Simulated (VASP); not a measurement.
These are PBE GGA, VASP's PBE PAW potentials (set 64) (plane waves; VASP) values and carry that method's errors.

The input files of a VASP run:

### KPOINTS
```
Automatic
0
Gamma
  4 3 1
0 0 0
```

INCAR:
```
# general
SYSTEM =SrCl2(110) slab
PREC   =Normal
ENCUT  =400
LREAL  =.False.
LASPH  =.True.

# electronic loop
EDIFF  =1E-6
NELM   =100
NELMIN =4
ALGO   =Normal
LMAXMIX=4

# smearing
ISMEAR =0
SIGMA  =0.05

# functional
GGA    =PE

# output
LWAVE  =.False.
LCHARG =.False.
LORBIT =11
LVHAR  =.True.

# other
LDIPOL =.True.
IDIPOL =3
DIPOL  =0.5 0.5 0.5
```

**POSCAR**
```
SrCl2(110) slab
1
    4.9768357623     0.0000000000     0.0000000000
    0.0000000000     7.0383091072     0.0000000000
    0.0000000000     0.0000000000    25.0789786373
Sr Cl
4 8
Direct
  0.0000000000   0.0000000000   0.3625106051
  0.5000000000   0.5000000000   0.4415759060
  0.0000000000   0.0000000000   0.5584240940
  0.5000000000   0.5000000000   0.6374893949
  0.5000000000   0.2405176580   0.3471902891
  0.0000000000   0.2537910025   0.4527972772
  0.0000000000   0.7462089975   0.4527972772
  0.5000000000   0.7594823420   0.3471902891
  0.5000000000   0.2462089975   0.5472027228
  0.0000000000   0.2594823420   0.6528097109
  0.0000000000   0.7405176580   0.6528097109
  0.5000000000   0.7537910025   0.5472027228
```

POTCAR, in this order: Sr_sv Cl (PBE.64 set). Program: vasp_std. Read from the step before: WAVECAR.

Output

**OSZICAR**
```
       N       E                     dE             d eps       ncg     rms          rms(c)
DAV:   1    -0.500579688380E+02   -0.50058E+02   -0.63153E-05   927   0.261E-02    0.117E-02
DAV:   2    -0.500579664925E+02    0.23456E-05   -0.13968E-05   760   0.134E-02    0.656E-03
DAV:   3    -0.500579660704E+02    0.42204E-06   -0.24512E-06   615   0.492E-03    0.405E-03
DAV:   4    -0.500579659746E+02    0.95853E-07   -0.42282E-07   501   0.264E-03
   1 F= -.50057966E+02 E0= -.50057966E+02  d E =-.178075E-12
```

File OUTCAR:
```
------------------------ aborting loop because EDIFF is reached ----------------------------------------
  FORCE on cell =-STRESS in cart. coord.  units (eV):
  Direction    XX          YY          ZZ          XY          YZ          ZX
  --------------------------------------------------------------------------------------
  Total       -5.1306448      1.2338534     -0.2274588      0.0000000      0.0000000      0.0000000
  in kB       -9.3573105      2.2503115     -0.4148412      0.0000000      0.0000000      0.0000000
  external PRESSURE =      -2.5072801 kB  Pullay stress =       0.0000000 kB
  volume of cell :      878.48
      direct lattice vectors                 reciprocal lattice vectors
     4.976835762  0.000000000  0.000000000     0.200930882  0.000000000  0.000000000
     0.000000000  7.038309107  0.000000000     0.000000000  0.142079580  0.000000000
     0.000000000  0.000000000 25.078978637     0.000000000  0.000000000  0.039874032
 POSITION                                       TOTAL-FORCE (eV/Angst)
 -----------------------------------------------------------------------------------
      0.00000      0.00000      9.09140        -0.000000     -0.000000      0.007137
      2.48842      3.51915     11.07427        -0.000000     -0.000000     -0.017094
      0.00000      0.00000     14.00471        -0.000000     -0.000000      0.017094
      2.48842      3.51915     15.98758        -0.000000     -0.000000     -0.007137
      2.48842      1.69284      8.70718        -0.000000      0.022628      0.009431
      0.00000      1.78626     11.35569         0.000000     -0.012728     -0.015937
      0.00000      5.25205     11.35569        -0.000000      0.012728     -0.015937
      2.48842      5.34547      8.70718        -0.000000     -0.022628      0.009431
      2.48842      1.73290     13.72329         0.000000      0.012728      0.015937
      0.00000      1.82632     16.37180        -0.000000     -0.022628     -0.009431
      0.00000      5.21199     16.37180        -0.000000      0.022628     -0.009431
      2.48842      5.30541     13.72329        -0.000000     -0.012728      0.015937
 -----------------------------------------------------------------------------------
    total drift:                                0.000000     -0.000000     -0.000000
  FREE ENERGIE OF THE ION-ELECTRON SYSTEM (eV)
  ---------------------------------------------------
  free  energy   TOTEN  =       -50.0579659746 eV

  energy  without entropy=      -50.0579659746  energy(sigma->0) =      -50.05796597

 total charge

# of ion       s       p       d       tot
------------------------------------------
    1        1.997   5.760   0.154   7.911
    2        1.995   5.763   0.143   7.901
    3        1.995   5.763   0.143   7.901
    4        1.997   5.760   0.154   7.911
    5        1.591   3.557   0.000   5.149
    6        1.593   3.578   0.000   5.171
    7        1.593   3.578   0.000   5.171
    8        1.591   3.557   0.000   5.149
    9        1.593   3.578   0.000   5.171
   10        1.591   3.557   0.000   5.149
   11        1.591   3.557   0.000   5.149
   12        1.593   3.578   0.000   5.171
--------------------------------------------------
tot         20.720  51.588   0.594  72.901
```
(Selected blocks of OUTCAR.)

File OUTCAR:
```
 val. band max:       -3.6623081795   @ k =   0.0000   0.0000   0.0000

 cond. band min:       0.9120611000   @ k =   0.0000   0.0000   0.0000


 Fermi energy:        -3.4199024584

 k-point     1 :       0.0000    0.0000    0.0000
  band No.  band energies     occupation
      1     -37.2384      2.00000
      2     -37.2384      2.00000
      3     -37.0597      2.00000
      4     -37.0588      2.00000
      5     -19.3999      2.00000
      6     -19.3887      2.00000
      7     -19.3878      2.00000
      8     -19.3478      2.00000
      9     -19.1583      2.00000
     10     -19.1579      2.00000
     11     -19.1281      2.00000
     12     -19.1092      2.00000
     13     -19.0854      2.00000
     14     -19.0695      2.00000
     15     -19.0637      2.00000
     16     -19.0558      2.00000
     17     -17.1844      2.00000
     18     -16.8928      2.00000
     19     -16.7814      2.00000
     20     -16.6157      2.00000
     21     -16.4819      2.00000
     22     -16.4614      2.00000
     23     -16.1634      2.00000
     24     -16.1618      2.00000
     25      -6.6091      2.00000
     26      -6.2237      2.00000
     27      -5.9752      2.00000
     28      -5.9212      2.00000
     29      -5.8455      2.00000
     30      -5.8113      2.00000
     31      -5.7368      2.00000
     32      -5.7363      2.00000
     33      -5.4226      2.00000
     34      -5.3957      2.00000
     35      -5.1464      2.00000
     36      -5.1335      2.00000
     37      -4.8748      2.00000
     38      -4.8657      2.00000
     39      -4.8211      2.00000
     40      -4.5803      2.00000
     41      -4.5784      2.00000
     42      -4.5559      2.00000
     43      -4.4904      2.00000
     44      -4.4369      2.00000
     45      -4.3427      2.00000
     46      -4.3071      2.00000
     47      -3.6700      2.00000
     48      -3.6623      2.00000
     49       0.9121      0.00000
     50       1.2584      0.00000
     51       1.6899      0.00000
...
```

The cell is a thin slab with vacuum, built from SrCl2 (fluorite): (110) face.
